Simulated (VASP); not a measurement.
SiO2 (rutile) is relaxed at rising pressure, each step from the one before. Symmetry mostly holds the structure type, and other phases were not tried. The mesh follows the cell, and a change of mesh leaves a small step in the series.

Data:

```yaml
crystal:
  lattice:
    - [4.19188, 0.00000, 0.00000]
    - [0.00000, 4.19188, 0.00000]
    - [0.00000, 0.00000, 2.68209]
  atoms:
    - { symbol: Si, position: [0.00000, 0.00000, 0.00000] }
    - { symbol: Si, position: [0.50000, 0.50000, 0.50000] }
    - { symbol: O, position: [0.30588, 0.30588, 0.00000] }
    - { symbol: O, position: [0.80588, 0.19412, 0.50000] }
    - { symbol: O, position: [0.19412, 0.80588, 0.50000] }
    - { symbol: O, position: [0.69412, 0.69412, 0.00000] }
```

Method: PBEsol GGA, VASP's PBE PAW potentials (set 64) (plane waves; VASP 6.6.1). Settings: 620 eV cut-off, 5×5×8 Γ-centred mesh, Gaussian smearing of 0.050 eV, potentials Si O.

```
P (GPa)  V (Å³/atom)  H − H(0) (eV/atom)  space group  gap on the mesh (eV)  k-mesh
-------  -----------  ------------------  -----------  --------------------  ------
0               7.85               0.000     P4_2/mnm                  5.35   5×5×8
5                ___                 ___     P4_2/mnm                  5.60   5×5×8
10              7.61               0.483     P4_2/mnm                  5.85   6×6×8
20              7.40               0.953     P4_2/mnm                  6.31   6×6×8
30              7.22               1.410     P4_2/mnm                  6.59   6×6×8
45               ___                 ___     P4_2/mnm                  6.63   6×6×8
```

Some entries are withheld; supply them.

- 5, V (Å³/atom): 7.73
- 5, H − H(0) (eV/atom): 0.244
- 45, V (Å³/atom): 6.99
- 45, H − H(0) (eV/atom): 2.076

Pressures at which the relaxation failed are left out.

The compound is SiO2 in the rutile structure, stishovite, a high-pressure form.
